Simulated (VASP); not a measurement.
All values below come from PBE GGA with D4 dispersion, VASP's PBE PAW potentials (set 64) (plane waves; VASP).

The input files of a VASP run:

**INCAR**
```
SYSTEM = HgSe
PREC = Accurate
ENCUT = 520
EDIFF = 1E-7
NELM = 100
ALGO = Normal
LREAL = .FALSE.
LASPH = .TRUE.
ISMEAR = 0
SIGMA = 0.05
GGA = PE
IVDW = 13
LMAXMIX = 6
LWAVE = .FALSE.
LCHARG = .FALSE.
LORBIT = 11
ICHARG = 11
```

### KPOINTS
```
k-points along high-symmetry lines
15
Line-mode
Reciprocal
  0.000000   0.000000   0.000000 ! GAMMA
 -0.500000  -0.500000   0.000000 ! X

 -0.500000  -0.500000   0.000000 ! X
 -0.375000  -0.375000   0.250000 ! U

 -0.375000  -0.000000   0.375000 ! K
  0.000000   0.000000   0.000000 ! GAMMA

  0.000000   0.000000   0.000000 ! GAMMA
  0.000000   0.000000   0.500000 ! L

  0.000000   0.000000   0.500000 ! L
 -0.500000  -0.250000   0.250000 ! W

 -0.500000  -0.250000   0.250000 ! W
 -0.500000  -0.500000   0.000000 ! X
```

### POSCAR
```
HgSe
1
    0.0000000000     3.0915330607     3.0915330607
    3.0915330607     0.0000000000     3.0915330607
    3.0915330607     3.0915330607     0.0000000000
Hg Se
1 1
Direct
  0.0000000000   0.0000000000   0.0000000000
  0.2500000000   0.2500000000   0.2500000000
```

POTCAR, in this order: Hg Se (PBE.64 set). Program: vasp_std. Read from the step before: CHGCAR.

Output

OSZICAR:
```
       N       E                     dE             d eps       ncg     rms          rms(c)
DAV:   1     0.114656973511E+03    0.11466E+03   -0.86515E+03  2364   0.122E+03
DAV:   2     0.151500116592E+01   -0.11314E+03   -0.10783E+03  2640   0.285E+02
DAV:   3    -0.325574050766E+01   -0.47707E+01   -0.47196E+01  2745   0.586E+01
DAV:   4    -0.328514806206E+01   -0.29408E-01   -0.29260E-01  2545   0.456E+00
DAV:   5    -0.328533055828E+01   -0.18250E-03   -0.18247E-03  2810   0.334E-01
DAV:   6    -0.328533229454E+01   -0.17363E-05   -0.17364E-05  2595   0.302E-02
DAV:   7    -0.328533232192E+01   -0.27380E-07   -0.27197E-07  2765   0.320E-03
   1 F= -.39440454E+01 E0= -.39423810E+01  d E =-.332880E-02
```

### OUTCAR
```
 val. band max:        1.2834387580   @ k =   0.0000   0.0000   0.0000

 cond. band min:       1.3684968699   @ k =   0.0000   0.0000   0.0357



 k-point     1 :       0.0000    0.0000    0.0000
  band No.  band energies     occupation
      1     -11.8419      2.00000
      2      -5.6010      2.00000
      3      -5.6010      2.00000
      4      -5.6010      2.00000
      5      -4.9391      2.00000
      6      -4.9391      2.00000
      7       0.2849      2.00000
      8       1.2834      1.48567
      9       1.2834      1.48567
     10       1.2834      1.48567
     11       6.8346      0.00000
     12       6.8346      0.00000
     13       6.8346      0.00000

 k-point     2 :      -0.0357   -0.0357    0.0000
  band No.  band energies     occupation
      1     -11.8352      2.00000
      2      -5.6008      2.00000
      3      -5.5965      2.00000
      4      -5.5965      2.00000
      5      -4.9409      2.00000
      6      -4.9378      2.00000
      7       0.1512      2.00000
      8       1.2498      1.89103
      9       1.2498      1.89103
     10       1.4244      0.00085
     11       6.7352      0.00000
     12       6.8769      0.00000
     13       6.8769      0.00000

 k-point     3 :      -0.0714   -0.0714    0.0000
  band No.  band energies     occupation
      1     -11.8153      2.00000
      2      -5.5998      2.00000
      3      -5.5830      2.00000
      4      -5.5830      2.00000
      5      -4.9463      2.00000
      6      -4.9342      2.00000
      7      -0.1351      2.00000
      8       1.1528      1.99999
      9       1.1528      1.99999
     10       1.7309      0.00000
     11       6.4855      0.00000
     12       7.0002      0.00000
     13       7.0002      0.00000

 k-point     4 :      -0.1071   -0.1071    0.0000
  band No.  band energies     occupation
      1     -11.7832      2.00000
      2      -5.5971      2.00000
      3      -5.5610      2.00000
      4      -5.5610      2.00000
...
```

The density is held fixed in this step, so its total energy and stress have no physical meaning. Unless said otherwise, spin-orbit coupling is left out, though it shifts the bands of the heavy elements here.

The compound is HgSe in the zinc blende structure. It was relaxed first, which changed the volume by +5 %.
